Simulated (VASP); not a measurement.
These are optB86b-vdW, VASP's PBE PAW potentials (set 64) (plane waves; VASP) values and carry that method's errors.

VASP ran on this input.

**POSCAR**
```
Cr
1
    2.7961533456     0.0000000000     0.0000000000
    0.0000000000     2.7961533456     0.0000000000
    0.0000000000     0.0000000000     2.7961533456
Cr
2
Direct
  0.0000000000   0.0000000000   0.0000000000
  0.5000000000   0.5000000000   0.5000000000
```

File KPOINTS:
```
Automatic mesh
0
Gamma
13 13 13
0 0 0
```

INCAR:
```
SYSTEM  =  Cr
PREC  =  Accurate; ENCUT  =  520; LREAL  =  F
LASPH  =  T
EDIFF  =  1E-7; NELM  =  100; ALGO  =  Normal
LMAXMIX  =  4
ISMEAR  =  1; SIGMA  =  0.1
GGA  =  MK; LUSE_VDW  =  T; AGGAC  =  0.0
PARAM1  =  0.1234; PARAM2  =  1.0
ISIF  =  2
LWAVE  =  F; LCHARG  =  F
```

POTCAR, in this order: Cr_pv (PBE.64 set). Program: vasp_std.

What will the output report for the number of irreducible k-points (NKPTS), largest plane-wave count, number of space-group operations, FFT grid (NGX, NGY, NGZ)?

| Item | Value |
|---|---|
| number of irreducible k-points (NKPTS) | 84 |
| largest plane-wave count | 619 |
| number of space-group operations | 48 |
| FFT grid (NGX, NGY, NGZ) | 24 × 24 × 24 |

The compound is Cr in the bcc, AFM order structure. This cell is one point of a volume scan, at 0.97 of the reference volume. The run is not spin-polarised, so no magnetic state was tried.
